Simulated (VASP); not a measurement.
The input files of a VASP run:

INCAR:
```
ALGO = Normal
EDIFF = 1E-6
ENCUT = 300
GGA = PE
GGA_COMPAT = F
ISIF = 2
ISMEAR = 0
LASPH = T
LCHARG = F
LMAXMIX = 4
LNONCOLLINEAR = T
LORBIT = 11
LREAL = F
LSORBIT = T
LWAVE = F
MAGMOM = 0.0 0.0 0.0 0.0 0.0 0.0
NELM = 100
PREC = Accurate
SIGMA = 0.2
SYSTEM = InPd
```

### POSCAR
```
InPd
1
    3.2980550000     0.0000000000     0.0000000000
    0.0000000000     3.2980550000     0.0000000000
    0.0000000000     0.0000000000     3.2980550000
In Pd
1 1
Direct
  0.0000000000   0.0000000000   0.0000000000
  0.5000000000   0.5000000000   0.5000000000
```

File KPOINTS:
```
Automatic
0
Gamma
 13 13 13
0 0 0
```

POTCAR, in this order: In_d Pd (PBE.64 set). Program: vasp_ncl.

### Question
Write an equivalent input for Quantum ESPRESSO's pw.x.

### Answer
One equivalent input (not run):
```
&CONTROL
  calculation = 'scf'
  pseudo_dir = './pseudo'
  outdir = './out'
  tprnfor = .true.
  tstress = .true.
/
&SYSTEM
  ibrav = 0
  nat = 2
  ntyp = 2
  ecutwfc = 82
  occupations = 'smearing'
  smearing = 'gaussian'
  degauss = 0.0147
  input_dft = 'pbe'
  noncolin = .true.
  lspinorb = .true.
/
&ELECTRONS
  conv_thr = 7.3e-08
  electron_maxstep = 100
/
ATOMIC_SPECIES
  In 114.818 In.upf
  Pd 106.420 Pd.upf
CELL_PARAMETERS angstrom
     3.2980550    0.0000000    0.0000000
     0.0000000    3.2980550    0.0000000
     0.0000000    0.0000000    3.2980550
ATOMIC_POSITIONS crystal
  In   0.0000000  0.0000000  0.0000000
  Pd   0.5000000  0.5000000  0.5000000
K_POINTS automatic
  13 13 13 0 0 0
```
Limits of the translation: the potentials are each code's own (VASP's PAW set, PseudoDojo norm-conserving files, fully relativistic, in pw.x), so ENCUT and ecutwfc are chosen apart and not converted; conv_thr bounds pw.x's estimated SCF error, while EDIFF bounds the energy change between steps.

The structure comes from a computed database's InPd entry; how it stands against other phases isn't given here. The cell was not relaxed at this level. The run is one of a series of settings (GGA_COMPAT = .FALSE., LNONCOLLINEAR = .TRUE., LSORBIT = .TRUE., MAGMOM = 0.0 0.0 0.0 0.0 0.0 0.0, program vasp_ncl against the base run), some of them coarse on purpose.
